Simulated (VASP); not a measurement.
All values below come from PBEsol GGA, VASP's PBE PAW potentials (set 64) (plane waves; VASP 6.6.1).

VASP ran on this input.

File KPOINTS:
```
Automatic mesh
0
Gamma
5 5 4
0 0 0
```

INCAR:
```
SYSTEM = Al2Se3
PREC = Accurate
ENCUT = 400
EDIFF = 1E-7
NELM = 100
ALGO = Normal
LREAL = .FALSE.
LASPH = .TRUE.
ISMEAR = 0
SIGMA = 0.01
GGA = PS
LMAXMIX = 4
LWAVE = .FALSE.
LCHARG = .FALSE.
LCALCPOL = .TRUE.
DIPOL = 0.123 0.137 0.151
ISIF = 2
```

POSCAR:
```
Al2Se3
1
    5.8343487770    -3.3521609503    -0.0036990282
    5.8343487770     3.3521609503    -0.0036990282
   -3.7691650463     0.0000000000     6.2801853966
Al Se
4 6
Direct
  0.5543188503   0.3632809832   0.8714387471
  0.3632809832   0.5543188503   0.3714387471
  0.8655835563   0.7344607459   0.8833130079
  0.7344607459   0.8655835563   0.3833130079
  0.9217455701   0.0932004166   0.0158915318
  0.0932004166   0.9217455701   0.5158915318
  0.2405955896   0.4043159354   0.9844729952
  0.4043159354   0.2405955896   0.4844729952
  0.5603254029   0.7623729497   0.9948837179
  0.7623729497   0.5603254029   0.4948837179
```

POTCAR, in this order: Al Se (PBE.64 set). Program: vasp_std.

Output

File OSZICAR:
```
       N       E                     dE             d eps       ncg     rms          rms(c)
DAV:   1     0.193859812304E+03    0.19386E+03   -0.15857E+04  1980   0.106E+03
DAV:   2    -0.300662620843E+02   -0.22393E+03   -0.21518E+03  2610   0.183E+02
DAV:   3    -0.483621418429E+02   -0.18296E+02   -0.18169E+02  2400   0.582E+01
DAV:   4    -0.487227607409E+02   -0.36062E+00   -0.35933E+00  2464   0.915E+00
DAV:   5    -0.487305814425E+02   -0.78207E-02   -0.78178E-02  2396   0.133E+00    0.911E+00
DAV:   6    -0.476844157128E+02    0.10462E+01   -0.16727E+00  2376   0.501E+00    0.567E+00
DAV:   7    -0.475180949396E+02    0.16632E+00   -0.10918E+00  2548   0.392E+00    0.188E+00
DAV:   8    -0.475056295733E+02    0.12465E-01   -0.11984E-01  2292   0.152E+00    0.418E-01
DAV:   9    -0.475061740363E+02   -0.54446E-03   -0.10610E-02  2352   0.502E-01    0.135E-01
DAV:  10    -0.475062787984E+02   -0.10476E-03   -0.62356E-04  2356   0.128E-01    0.718E-02
DAV:  11    -0.475063981426E+02   -0.11934E-03   -0.34657E-04  2368   0.824E-02    0.331E-02
DAV:  12    -0.475063998892E+02   -0.17466E-05   -0.23735E-05  2334   0.248E-02    0.131E-02
DAV:  13    -0.475064060783E+02   -0.61892E-05   -0.21541E-05  2490   0.198E-02    0.612E-03
DAV:  14    -0.475064061793E+02   -0.10091E-06   -0.14254E-06  2346   0.585E-03    0.345E-03
DAV:  15    -0.475064064713E+02   -0.29205E-06   -0.86324E-07  2426   0.409E-03    0.605E-04
DAV:  16    -0.475064064712E+02    0.64574E-10   -0.82283E-08  1482   0.148E-03
   1 F= -.47506406E+02 E0= -.47506406E+02  d E =-.394066E-31
```

**OUTCAR**
```
------------------------ aborting loop because EDIFF is reached ----------------------------------------
  FORCE on cell =-STRESS in cart. coord.  units (eV):
  Direction    XX          YY          ZZ          XY          YZ          ZX
  --------------------------------------------------------------------------------------
  Total        0.0424492      0.0363468      0.0031127      0.0000000      0.0000000      0.0141420
  in kB        0.2769656      0.2371497      0.0203093      0.0000000      0.0000000      0.0922716
  external PRESSURE =       0.1781415 kB  Pullay stress =       0.0000000 kB
  volume of cell :      245.56
      direct lattice vectors                 reciprocal lattice vectors
     5.834348777 -3.352160950 -0.003699028     0.085731990 -0.149157516  0.051453579
     5.834348777  3.352160950 -0.003699028     0.085731990  0.149157516  0.051453579
    -3.769165046  0.000000000  6.280185397     0.000100992  0.000000000  0.159291580
 POSITION                                       TOTAL-FORCE (eV/Angst)
 -----------------------------------------------------------------------------------
      2.06900     -0.64039      5.46940        -0.006884      0.000579      0.009767
      3.95358      0.64039      2.32931        -0.006884     -0.000579      0.009767
      6.00586     -0.43954      5.54145         0.001212     -0.007810     -0.000202
      7.89045      0.43954      2.40136         0.001212      0.007810     -0.000202
      5.86165     -2.77742      0.09605         0.011461     -0.002789     -0.014593
      3.97707      2.77742      3.23614         0.011461      0.002789     -0.014593
      0.05200      0.54882      6.18029         0.005926     -0.000908     -0.001432
      1.93658     -0.54882      3.04019         0.005926      0.000908     -0.001432
      3.96720      0.67730      6.24316        -0.011714     -0.001335      0.006460
      5.85179     -0.67730      3.10307        -0.011714      0.001335      0.006460
 -----------------------------------------------------------------------------------
    total drift:                                0.000316     -0.000000      0.000169
  FREE ENERGIE OF THE ION-ELECTRON SYSTEM (eV)
  ---------------------------------------------------
  free  energy   TOTEN  =       -47.5064064712 eV

  energy  without entropy=      -47.5064064712  energy(sigma->0) =      -47.50640647

            Ionic dipole moment: p[ion]=(     1.94905    -2.25265    20.23517 ) |e| Angst

 Total electronic dipole moment: p[elc]=(     1.37377     0.00000     0.84592 ) |e| Angst
```
(Selected blocks of OUTCAR.)

File OUTCAR:
```
 val. band max:        3.1718264658   @ k =   0.0000   0.0000   0.0000

 cond. band min:       5.0259095497   @ k =   0.0000   0.0000   0.0000


 Fermi energy:         3.2509015379

 k-point     1 :       0.0000    0.0000    0.0000
  band No.  band energies     occupation
      1     -10.7104      2.00000
      2      -9.6613      2.00000
      3      -9.5442      2.00000
      4      -9.5420      2.00000
      5      -8.8223      2.00000
      6      -8.8086      2.00000
      7      -3.0418      2.00000
      8      -2.9540      2.00000
      9      -2.8695      2.00000
     10      -1.2249      2.00000
     11      -1.0455      2.00000
     12      -0.9609      2.00000
     13      -0.4757      2.00000
     14      -0.3743      2.00000
     15      -0.2750      2.00000
     16       0.6048      2.00000
     17       0.7121      2.00000
     18       1.1656      2.00000
     19       1.5794      2.00000
     20       1.8026      2.00000
     21       2.0749      2.00000
     22       2.3894      2.00000
     23       2.5928      2.00000
     24       3.1718      2.00000
     25       5.0259      0.00000
     26       5.5266      0.00000
     27       6.1182      0.00000
     28       6.4813      0.00000
     29       6.7445      0.00000
     30       7.1365      0.00000

 k-point     2 :       0.2000   -0.0000    0.0000
  band No.  band energies     occupation
      1     -10.6206      2.00000
      2      -9.6894      2.00000
      3      -9.6392      2.00000
      4      -9.5004      2.00000
      5      -8.9178      2.00000
      6      -8.7971      2.00000
      7      -2.9876      2.00000
      8      -2.9478      2.00000
      9      -2.7651      2.00000
     10      -1.4257      2.00000
     11      -1.0474      2.00000
     12      -0.5936      2.00000
     13      -0.3907      2.00000
     14      -0.0550      2.00000
     15       0.0478      2.00000
     16       0.4407      2.00000
     17       0.8937      2.00000
     18       1.0481      2.00000
...
```

The structure comes from a computed database's Al2Se3 entry (Cc); how it stands against other phases isn't given here. It was relaxed first.
